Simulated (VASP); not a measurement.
# Rh in VASP: single point with PBE

Aim: the single point of Rh with PBE.

Everything below comes from runs of VASP 6.6.1. Logs are shortened: lines on timing, memory, paths and dates and some standing lists are left out, and cuts for length are marked.

## Step 1: The structure

The cell holds a sheet with vacuum, 1 atom: a = 2.495 Å, b = 2.495 Å, c = 14.000 Å, α = 90.00°, β = 90.00°, γ = 99.74°.

The cell was built by a generator and needn't be a form met in nature.

## Step 2: Single point, PBE

INCAR

```
PREC     = Accurate       # precision mode
ENCUT    = 520            # plane-wave cutoff, eV
EDIFF    = 1E-6           # SCF threshold, eV
ISMEAR   = 0              # smearing method
SIGMA    = 0.1            # smearing width, eV
LREAL    = False          # projectors in reciprocal space
LASPH    = True           # aspherical terms in the spheres
NELM     = 80             # most SCF steps
ALGO     = Normal         # electronic algorithm
ISIF     = 2              # what is computed and relaxed
LWAVE    = False          # write WAVECAR
LCHARG   = False          # write CHGCAR
LDIPOL   = True         
IDIPOL   = 3            
DIPOL    = 0.5 0.5 0.500
GGA      = PE             # functional
NBANDS   = 14             # bands
```

KPOINTS

```
Automatic mesh
0
Gamma
  8 8 1
```

POSCAR

```
Rh
1.0
    2.4954040000      0.0000000000      0.0000000000
   -0.4223340000      2.4594050000      0.0000000000
    0.0000000000      0.0000000000     14.0000000000
Rh
1
Direct
    0.5000000000      0.5000000000      0.5000000000
```

Potentials or basis: VASP PAW PBE potentials, release 64 (Rh_pv).

On the command line:

```sh
> cat potpaw_PBE.64/Rh_pv/POTCAR > POTCAR
> mpirun -np 1 vasp_std > vasp.out
```

OUTCAR:

```text
PREC = Accurate
   ENCUT = 520
   EDIFF = 1E-6
   ISMEAR = 0
   LREAL = False
   LASPH = True
   NELM = 80
   ISIF = 2
   GGA = PE

 ion  position               nearest neighbor table
   1  0.500  0.500  0.500-

  LATTYP: Found a base centered orthorhombic cell.
 ALAT       =     3.2165652766
 B/A-ratio  =     1.1863591262
 C/A-ratio  =     4.3524687970

  Lattice vectors:

 A1 = (   2.4954040000,   0.0000000000,   0.0000000000)
 A2 = (  -0.4223340000,   2.4594050000,   0.0000000000)
 A3 = (   0.0000000000,   0.0000000000,  14.0000000000)

Analysis of symmetry for initial positions (statically):
=====================================================================
 Subroutine PRICEL returns:
 Original cell was already a primitive cell.

 Routine SETGRP: Setting up the symmetry group for a
 base centered orthorhombic supercell.

 Subroutine GETGRP returns: Found  8 space group operations
 (whereof  8 operations were pure point group operations)
 out of a pool of  8 trial point group operations.

The static configuration has the point symmetry D_2h.

Analysis of symmetry for dynamics (positions and initial velocities):
=====================================================================
 Subroutine PRICEL returns:
 Original cell was already a primitive cell.

 Routine SETGRP: Setting up the symmetry group for a
 base centered orthorhombic supercell.

 Subroutine GETGRP returns: Found  8 space group operations
 (whereof  8 operations were pure point group operations)
 out of a pool of  8 trial point group operations.

The dynamic configuration has the point symmetry D_2h.

 Subroutine INISYM returns: Found  8 space group operations
 (whereof  8 operations are pure point group operations),
 and found     1 'primitive' translations

----------------------------------------------------------------------------------------

                                     Primitive cell

  volume of cell :      85.9209

  direct lattice vectors                    reciprocal lattice vectors
     2.495404000  0.000000000  0.000000000     0.400736714  0.068815319  0.000000000
    -0.422334000  2.459405000  0.000000000     0.000000000  0.406602410  0.000000000
     0.000000000  0.000000000 14.000000000     0.000000000  0.000000000  0.071428571

  length of vectors
     2.495404000  2.495403567 14.000000000     0.406602339  0.406602410  0.071428571

  position of ions in fractional coordinates (direct lattice)
     0.500000000  0.500000000  0.500000000

  ion indices of the primitive-cell ions
   primitive index   ion index
                 1           1

----------------------------------------------------------------------------------------

 KPOINTS: Automatic mesh

Automatic generation of k-mesh.
 Grid dimensions read from file:
 generate k-points for:    8    8    1

 Generating k-lattice:

  Cartesian coordinates                     Fractional coordinates (reciprocal lattice)
     0.050092089  0.008601915  0.000000000     0.125000000  0.000000000  0.000000000
     0.000000000  0.050825301  0.000000000     0.000000000  0.125000000  0.000000000
     0.000000000  0.000000000  0.071428571     0.000000000  0.000000000  1.000000000

  Length of vectors
     0.050825292  0.050825301  0.071428571

  Shift w.r.t. Gamma in fractional coordinates (k-lattice)
     0.000000000  0.000000000  0.000000000

 Subroutine IBZKPT returns following result:
 ===========================================

 Found     21 irreducible k-points:

 Following reciprocal coordinates:
            Coordinates               Weight
  0.000000  0.000000  0.000000      1.000000
  0.125000 -0.000000  0.000000      4.000000
  0.250000 -0.000000  0.000000      4.000000
  0.375000  0.000000  0.000000      4.000000
  0.500000 -0.000000  0.000000      2.000000
  0.125000  0.125000  0.000000      2.000000
[... 13 lines left out ...]
 -0.375000  0.375000  0.000000      2.000000
  0.500000  0.500000  0.000000      1.000000
   k-points           NKPTS =     21   k-points in BZ     NKDIM =     21   number of bands    NBANDS=     14
   number of dos      NEDOS =    301   number of ions     NIONS =      1
   total plane-waves  NPLWV =  43200
   dimension x,y,z NGX =    20 NGY =   20 NGZ =  108
   dimension x,y,z NGXF=    40 NGYF=   40 NGZF=  216
   ions per type =               1
   NGX,Y,Z   is equivalent  to a cutoff of  13.32, 13.32, 12.82 a.u.
   NGXF,Y,Z  is equivalent  to a cutoff of  26.65, 26.65, 25.65 a.u.
 SYSTEM =  unknown system
   PREC   = accura    normal or accurate (medium, high low for compatibility)
   ISTART =      0    job   : 0-new  1-cont  2-samecut
   ICHARG =      2    charge: 1-file 2-atom 10-const
   ISPIN  =      1    spin polarized calculation?
   LNONCOLLINEAR =      F non collinear calculations
   LSORBIT =      F    spin-orbit coupling
   LASPH  =      T    aspherical Exc in radial PAW
   ENCUT  =  520.0 eV  38.22 Ry    6.18 a.u.   4.64  4.64 26.03*2*pi/ulx,y,z
   NELM   =     80;   NELMIN=  2; NELMDL= -5     # of ELM steps
   EDIFF  = 0.1E-05   stopping-criterion for ELM
   LREAL  =      F    real-space projection
   EDIFFG = 0.1E-04   stopping-criterion for IOM
   NSW    =      0    number of steps for IOM
   IBRION =     -1    ionic relax: 0-MD 1-quasi-New 2-CG
   NFREE  =      0    steps in history (QN), initial steepest desc. (CG)
   ISIF   =      2    stress and relaxation
   ISYM   =      2    0-nonsym 1-usesym 2-fastsym
   POTIM  = 0.5000    time-step for ionic-motion
   TEBEG  =    0.0;   TEEND  =   0.0 temperature during run
   PSTRESS=    0.0 pullay stress
   NELECT =      15.0000    total number of electrons
   NUPDOWN=      -1.0000    fix difference up-down
   EMIN   =  10.00;   EMAX   =-10.00  energy-range for DOS
   EFERMI =   0.00;   METHOD = LEGACY
   ISMEAR =     0;   SIGMA  =   0.10  broadening in eV -4-tet -1-fermi 0-gaus
   EFERMI_NEDOS =   21; number of points for ismear=-14 and -15
   IALGO  =     38    algorithm
   IMIX   =      4    mixing-type and parameters
     AMIX     =   0.40;   BMIX     =  1.00
     AMIX_MAG =   1.60;   BMIX_MAG =  1.00
  volume/ion in A,a.u.               =      85.92       579.82
  Fermi-wavevector in a.u.,A,eV,Ry     =   0.914967  1.729038 11.390325  0.837165
  Thomas-Fermi vector in A             =   2.039655
   LORBIT       =      0    0 simple, 1 ext, 2 COOP (PROOUT), +10 PAW based schemes
   GGA     = PE    functional components
   LHFCALC =     F    Hartree Fock is set to
   AEXX    =    0.0000 exact exchange contribution
   IVDW    =     0    specifies the selected vdW correction
   LEPSILON=     F    determine dielectric tensor
   LRPA    =     F    only Hartree local field effects (RPA)
 non-spin polarized calculation
 Gauss-broadening in eV      SIGMA  =   0.10
  energy-cutoff  :      520.00
  volume of cell :       85.92
 maximum number of plane-waves:      2344
   NGX =  9   NGY =  9   NGZ = 53

 number of electron      15.0000001 magnetization

 dipolmoment           0.000000      0.000000      0.000000 electrons x Angstroem

 Free energy of the ion-electron system (eV)
  ---------------------------------------------------
  ext. energy  EPLUGINS =         0.00000000
  ---------------------------------------------------
  free energy    TOTEN  =        -5.36152469 eV

  energy without entropy =       -5.33835974  energy(sigma->0) =       -5.34994222

 E-fermi :  -2.8922     XC(G=0):  -3.5452

 val. band max:       -2.8959363990   @ k =   0.2500  -0.0000   0.0000
 cond. band min:      -2.8756955635   @ k =   0.5000   0.1250   0.0000
 fundamental gap:      0.0202408355
 Fermi energy:        -2.8921808626

 k-point     1 :       0.0000    0.0000    0.0000
  band No.  band energies     occupation
      1     -48.6246      2.00000
      2     -48.6106      2.00000
      3     -48.5726      2.00000
      4      -8.0349      2.00000
      5      -7.4642      2.00000
      6      -4.6216      2.00000
      7      -2.6575      0.00090
      8      -2.3922      0.00000
      9      -2.1001      0.00000
     10      -1.2360      0.00000
     11       2.4494      0.00000
     12       3.4293      0.00000
     13       4.1092      0.00000
     14       6.8853      0.00000

 k-point     2 :       0.1250   -0.0000    0.0000
  band No.  band energies     occupation
      1     -48.7400      2.00000
      2     -48.6101      2.00000
      3     -48.5596      2.00000
      4      -7.6689      2.00000
      5      -6.9908      2.00000
      6      -4.4256      2.00000
      7      -3.5477      2.00000
      8      -2.4761      0.00000
      9      -2.3756      0.00000
     10      -0.2522      0.00000
     11       2.8229      0.00000
     12       3.8821      0.00000
     13       4.4708      0.00000
     14       7.3477      0.00000

 k-point     3 :       0.2500   -0.0000    0.0000
  band No.  band energies     occupation
      1     -49.0302      2.00000
      2     -48.5912      2.00000
      3     -48.5281      2.00000
      4      -7.3363      2.00000
      5      -5.1236      2.00000
      6      -4.8569      2.00000
      7      -3.8562      2.00000
      8      -2.8959      1.04236
      9      -2.4169      0.00000
     10       1.3220      0.00000
     11       3.9402      0.00000
     12       5.1480      0.00000
     13       5.5523      0.00000
     14       8.6337      0.00000

 k-point     4 :       0.3750    0.0000    0.0000
  band No.  band energies     occupation
      1     -49.3127      2.00000
      2     -48.5721      2.00000
      3     -48.4964      2.00000
      4      -7.1581      2.00000
      5      -5.8001      2.00000
      6      -3.6686      2.00000
      7      -3.1030      1.99713
      8      -2.3471      0.00000
      9      -2.0512      0.00000
     10       3.2699      0.00000
     11       5.7337      0.00000
     12       6.8826      0.00000
     13       7.0591      0.00000
     14       7.5369      0.00000

 k-point     5 :       0.5000   -0.0000    0.0000
  band No.  band energies     occupation
      1     -49.4275      2.00000
      2     -48.5641      2.00000
      3     -48.4832      2.00000
      4      -7.1183      2.00000
      5      -6.1392      2.00000
      6      -3.5685      2.00000
      7      -2.9304      1.41115
      8      -2.3166      0.00000
      9      -0.2157      0.00000
     10       4.7552      0.00000
     11       4.8466      0.00000
[... 225 lines left out ...]
 k-point    19 :       0.5000    0.3750    0.0000
  band No.  band energies     occupation
      1     -49.4138      2.00000
      2     -49.1350      2.00000
      3     -48.4152      2.00000
      4      -7.5554      2.00000
      5      -5.5592      2.00000
      6      -4.5952      2.00000
      7      -2.8985      1.07165
      8      -1.4708      0.00000
      9       3.7460      0.00000
     10       7.3008      0.00000
     11       7.9632      0.00000
     12      10.1538      0.00000
     13      10.9596      0.00000
     14      11.2638      0.00000

 k-point    20 :      -0.3750    0.3750    0.0000
  band No.  band energies     occupation
      1     -49.3414      2.00000
      2     -49.1017      2.00000
      3     -48.4283      2.00000
      4      -7.3348      2.00000
      5      -5.4527      2.00000
      6      -4.4047      2.00000
      7      -3.0937      1.99563
      8      -1.9064      0.00000
      9       0.7719      0.00000
     10       5.9404      0.00000
     11       8.0757      0.00000
     12       9.5356      0.00000
     13       9.6162      0.00000
     14      10.2924      0.00000

 k-point    21 :       0.5000    0.5000    0.0000
  band No.  band energies     occupation
      1     -49.4594      2.00000
      2     -49.1808      2.00000
      3     -48.4035      2.00000
      4      -7.9576      2.00000
      5      -5.6503      2.00000
      6      -4.6638      2.00000
      7      -2.6954      0.00538
      8      -0.2014      0.00000
      9       4.0392      0.00000
     10       8.4640      0.00000
     11       8.8243      0.00000
     12       9.6187      0.00000
     13      11.4333      0.00000
     14      12.2540      0.00000

------------------------ aborting loop because EDIFF is reached ----------------------------------------

 vacuum level on the upper side and lower side of the slab       (xc-potential included)        -0.130        -0.130

  FORCE on cell =-STRESS in cart. coord.  units (eV):
  Direction    XX          YY          ZZ          XY          YZ          ZX
  --------------------------------------------------------------------------------------
  -------------------------------------------------------------------------------------
  Total       -1.3121115     -1.2105626     -0.0085439      0.2956770      0.0000000      0.0000000
  in kB      -24.4670926    -22.5734981     -0.1593197      5.5135225      0.0000000      0.0000000
  external PRESSURE =     -15.7333035 kB  Pullay stress =       0.0000000 kB

 VOLUME and BASIS-vectors are now :
 -----------------------------------------------------------------------------
  energy-cutoff  :      520.00
  volume of cell :       85.92
      direct lattice vectors                 reciprocal lattice vectors
     2.495404000  0.000000000  0.000000000     0.400736714  0.068815319  0.000000000
    -0.422334000  2.459405000  0.000000000     0.000000000  0.406602410  0.000000000
     0.000000000  0.000000000 14.000000000     0.000000000  0.000000000  0.071428571

 POSITION                                       TOTAL-FORCE (eV/Angst)
 -----------------------------------------------------------------------------------
      1.03654      1.22970      7.00000         0.000000      0.000000      0.000000
 -----------------------------------------------------------------------------------
    total drift:                               -0.000000      0.000000      0.000000

  FREE ENERGIE OF THE ION-ELECTRON SYSTEM (eV)
  ---------------------------------------------------
  free  energy   TOTEN  =        -5.3615246913 eV

  energy  without entropy=       -5.3383597443  energy(sigma->0) =       -5.34994222

 vacuum level on the upper side and lower side of the slab         2.743         2.743
```

Wall time 20 s (1 thread of Intel Xeon Platinum 8488C (Sapphire Rapids), shared host); peak memory 0.2 GiB.

What came out:

```yaml
Free_energy: -5.3615 eV
Band_gap_on_the_k_mesh: none (metal or under the smearing width)
```
